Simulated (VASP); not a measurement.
# IrC (F-43m) in VASP: notebook, part 2 of 2

VASP 6.6.1.

## Step 3: Relaxation of cell and atoms, PBE (species swapped into the SiGe type (F-43m, No. 216))

INCAR

```
PREC = Accurate
ENCUT = 600
EDIFF = 1E-6
ISMEAR = 0
SIGMA = 0.1
LREAL = False
LASPH = True
NELM = 60
ALGO = Normal
ISIF = 3
LWAVE = False
LCHARG = False
GGA = PE
IBRION = 2
NSW = 100
EDIFFG = -0.01
```

KPOINTS

```
Automatic mesh
0
Gamma
  20 20 20
```

POSCAR

```
IrC
1.0
    0.0000000000      2.3099183223      2.3099183223
    2.3099183223      0.0000000000      2.3099183223
    2.3099183223      2.3099183223      0.0000000000
Ir C
1 1
Direct
    0.0000000000      0.0000000000      0.0000000000
    0.2500000000      0.2500000000      0.2500000000
```

Potentials or basis: VASP PAW PBE potentials, release 64 (Ir, C).

Launch:

```
$ cat potpaw_PBE.64/Ir/POTCAR potpaw_PBE.64/C/POTCAR > POTCAR
$ mpirun -np 1 vasp_std > vasp.out
```

OUTCAR:

```text
PREC = Accurate
   ENCUT = 600
   EDIFF = 1E-6
   ISMEAR = 0
   LREAL = False
   LASPH = True
   NELM = 60
   ISIF = 3
   GGA = PE
   IBRION = 2
   NSW = 100
   EDIFFG = -0.01

 ion  position               nearest neighbor table
   1  0.000  0.000  0.000-   2 2.00   2 2.00   2 2.00   2 2.00
   2  0.250  0.250  0.250-   1 2.00   1 2.00   1 2.00   1 2.00

  LATTYP: Found a face centered cubic cell.
 ALAT       =     4.6198366446

  Lattice vectors:

 A1 = (   0.0000000000,   2.3099183223,   2.3099183223)
 A2 = (   2.3099183223,   0.0000000000,   2.3099183223)
 A3 = (   2.3099183223,   2.3099183223,   0.0000000000)

Analysis of symmetry for initial positions (statically):
=====================================================================
[... 266 lines left out ...]
  band No.  band energies     occupation
      1      -6.7369      2.00000
      2       0.7763      2.00000
      3       0.7763      2.00000
      4       0.7763      2.00000
      5       5.0306      2.00000
      6       5.0306      2.00000
      7      10.8882      0.00000
      8      13.6306      0.00000
      9      13.6306      0.00000
     10      13.6306      0.00000
[... 287 lines left out ...]
 k-point    24 :      -0.3500    0.0500    0.0000
  band No.  band energies     occupation
      1      -5.1619      2.00000
      2       0.7899      2.00000
      3       1.3963      2.00000
      4       1.4099      2.00000
      5       5.1243      2.00000
      6       5.4516      2.00000
      7       7.9493      0.00000
      8      11.4956      0.00000
      9      11.9547      0.00000
     10      14.2042      0.00000

 [... further k-points ...]

------------------------ aborting loop because EDIFF is reached ----------------------------------------

  FORCE on cell =-STRESS in cart. coord.  units (eV):
  Direction    XX          YY          ZZ          XY          YZ          ZX
  --------------------------------------------------------------------------------------
  -------------------------------------------------------------------------------------
  Total        0.0006408      0.0006408      0.0006408      0.0000000     -0.0000000     -0.0000000
  in kB        0.0413433      0.0413433      0.0413433      0.0000000     -0.0000000     -0.0000000
  external PRESSURE =       0.0413433 kB  Pullay stress =       0.0000000 kB
[... 17 lines left out ...]
  FREE ENERGIE OF THE ION-ELECTRON SYSTEM (eV)
  ---------------------------------------------------
  free  energy   TOTEN  =       -17.0048017434 eV

  energy  without entropy=      -17.0012292527  energy(sigma->0) =      -17.00301550

 reached required accuracy - stopping structural energy minimisation
```

Run time: 81 s. Hardware: 1 thread of Intel Xeon 6975P-C (Granite Rapids), shared host; peak memory 0.25 GiB.

What came out:

```
Free energy                            : -17.0048 eV
Relaxed volume                         : 12.42 Å³/atom
Relaxed cell                           : a = 3.275 Å, b = 3.275 Å, c = 3.275 Å, α = 60.00°, β = 60.00°, γ = 60.00°
Space group after relaxing (to 0.05 Å) : F-43m (No. 216)
Energy gained by relaxing              : 0.6 meV/atom
Ionic steps                            : 3
Pressure after relaxing                : 0.0 GPa
Band gap on the k mesh                 : none (metal or under the smearing width)
```

The path:
```tsv
step	energy change (eV)	largest force (eV/Å)	pressure (GPa)	volume (Å³)
1	0.0000	0.0000	2.11	24.65
2	0.0042	0.0000	-4.24	25.23
3	-0.0012	0.0000	0.00	24.83
```

Final structure:
```
Ir C
1.0
     0.00000    2.31566    2.31566
     2.31566    0.00000    2.31566
     2.31566    2.31566    0.00000
Ir C
1 1
Cartesian
  0.0000 0.0000 0.0000
  1.1578 1.1578 1.1578
```

Levels at points of the mesh, in eV from the Fermi level:
```
           k point  band 2  band 3  band 4  band 5  band 6  band 7  band 8  band 9  band 10
(0.00, 0.00, 0.00)   -6.60   -6.60   -6.60   -2.35   -2.35    3.51    6.25    6.25     6.25
(0.50, 0.00, 0.00)   -6.08   -5.94   -5.94   -1.75   -1.75   -0.91    3.71    3.71     6.65
(0.50, 0.50, 0.00)   -7.81   -3.83   -3.83   -3.04   -1.29   -0.20    0.72    0.72    10.45
```

## Step 4: Single point, PBE (species swapped into the SiGe type (F-43m, No. 216))

INCAR

```
SYSTEM = IrC
ALGO = Fast ; EDIFF = 1E-6
ENCUT = 520 ; GGA = PE
ISIF = 2 ; ISMEAR = 0
LASPH = .True. ; LCHARG = .False.
LREAL = .False. ; LWAVE = .False.
NBANDS = 14 ; NELM = 80
PREC = Accurate ; SIGMA = 0.1
```

KPOINTS

```
k-points
0
Gamma
  6 6 6
  0 0 0
```

POSCAR

```
IrC
1.0
    0.0000000000      2.5554501500      2.5554501500
    2.5554501500      0.0000000000      2.5554501500
    2.5554501500      2.5554501500      0.0000000000
Ir C
1 1
Direct
    0.0000000000      0.0000000000      0.0000000000
    0.7500000000      0.7500000000      0.7500000000
```

Launch:

```
$ cat potpaw_PBE.64/Ir/POTCAR potpaw_PBE.64/C/POTCAR > POTCAR
$ mpirun -np 1 vasp_std > vasp.out
```

Run time: 6.2 s. Hardware: 1 thread of Intel Xeon 6975P-C (Granite Rapids), shared host; peak memory 0.15 GiB.

Results (log left out):

- Free energy: -15.5816 eV
- Pressure: -40.6 GPa
- Band gap on the k mesh: none (metal or under the smearing width)

Levels at points of the mesh, in eV from the Fermi level:
```csv
k point,band 2,band 3,band 4,band 5,band 6,band 7,band 8,band 9,band 10,band 11
"(0.00, 0.00, 0.00)",-4.65,-4.65,-4.65,-1.68,-1.68,2.60,4.57,4.57,4.57,11.75
"(0.50, 0.00, 0.00)",-4.47,-4.17,-4.17,-1.34,-1.34,-0.85,2.82,2.82,5.67,8.96
"(0.50, 0.50, 0.00)",-5.52,-2.83,-2.83,-1.95,-1.07,-0.45,0.64,0.64,7.76,9.06
```

Caveat: the pressure on the cell as given is tens of GPa. Spin-orbit coupling is left out, which matters for the levels of Ir.

## Step 5: Single point, PBE (species swapped into the SiGe type (F-43m, No. 216))

INCAR

```
SYSTEM = IrC
  PREC = Accurate
  ENCUT = 520
  EDIFF = 1E-6
  ISMEAR = 0
  SIGMA = 0.1
  LREAL = .FALSE.
  LASPH = .TRUE.
  NELM = 100
  ALGO = Fast
  ISIF = 2
  LWAVE = .FALSE.
  LCHARG = .FALSE.
  GGA = PE
  NBANDS = 14
```

KPOINTS

```
Automatic mesh
0
G
  6 6 6
  0 0 0
```

POSCAR

```
IrC
1.0
    0.0000000000      2.3099183223      2.3099183223
    2.3099183223      0.0000000000      2.3099183223
    2.3099183223      2.3099183223      0.0000000000
Ir C
1 1
Direct
    0.0000000000      0.0000000000      0.0000000000
    0.7500000000      0.7500000000      0.7500000000
```

Launch:

```
$ cat potpaw_PBE.64/Ir/POTCAR potpaw_PBE.64/C/POTCAR > POTCAR
$ mpirun -np 1 vasp_std > vasp.out
```

Run time: 3.4 s. Hardware: 1 thread of Intel Xeon 6975P-C (Granite Rapids), shared host; peak memory 0.14 GiB.

It converged, with:

| Property | Result |
| --- | --- |
| Free energy | -17.0227 eV |
| Pressure | 2.1 GPa |
| Band gap on the k mesh | none (metal or under the smearing width) |

Levels at points of the mesh, in eV from the Fermi level:
| k point | band 2 | band 3 | band 4 | band 5 | band 6 | band 7 | band 8 | band 9 | band 10 | band 11 |
| --- | --- | --- | --- | --- | --- | --- | --- | --- | --- | --- |
| (0.00, 0.00, 0.00) | -6.77 | -6.77 | -6.77 | -2.48 | -2.48 | 3.42 | 6.18 | 6.18 | 6.18 | 13.60 |
| (0.50, 0.00, 0.00) | -6.23 | -6.11 | -6.11 | -1.88 | -1.88 | -1.02 | 3.62 | 3.62 | 6.55 | 10.80 |
| (0.50, 0.50, 0.00) | -7.99 | -3.96 | -3.96 | -3.18 | -1.41 | -0.30 | 0.61 | 0.61 | 10.42 | 12.10 |

Caveat: the k mesh is coarse (spacing up to 0.39 Å⁻¹), so the values aren't converged.

## Step 6: Summary

| task | cell | k mesh | cutoff (eV) | mesh quality | gap on the mesh (eV) | pressure (GPa) |
| --- | --- | --- | --- | --- | --- | --- |
| single point | species swapped into the SiGe type (F-43m, No. 216) | 20 × 20 × 20 | 520 | not flagged | none | 2.0 |
| relaxation of cell and atoms | relaxed from: species swapped into the SiGe type (F-43m, No. 216) | 20 × 20 × 20 | 600 | not flagged | none | 0.0 |
| single point | species swapped into the SiGe type (F-43m, No. 216) | 6 × 6 × 6 | 520 | not flagged | none | -40.6 |
| single point | species swapped into the SiGe type (F-43m, No. 216) | 6 × 6 × 6 | 520 | coarse | none | 2.1 |

Alike in all rows: level PBE; potentials or basis VASP PAW PBE potentials, release 64 (Ir, C); no spin polarisation; smearing gaussian 0.1 eV.

Caveats: some runs use coarse meshes; the pressure on the cell as given is tens of GPa (some runs).

Absolute energies hang on the potentials; compare differences alone.
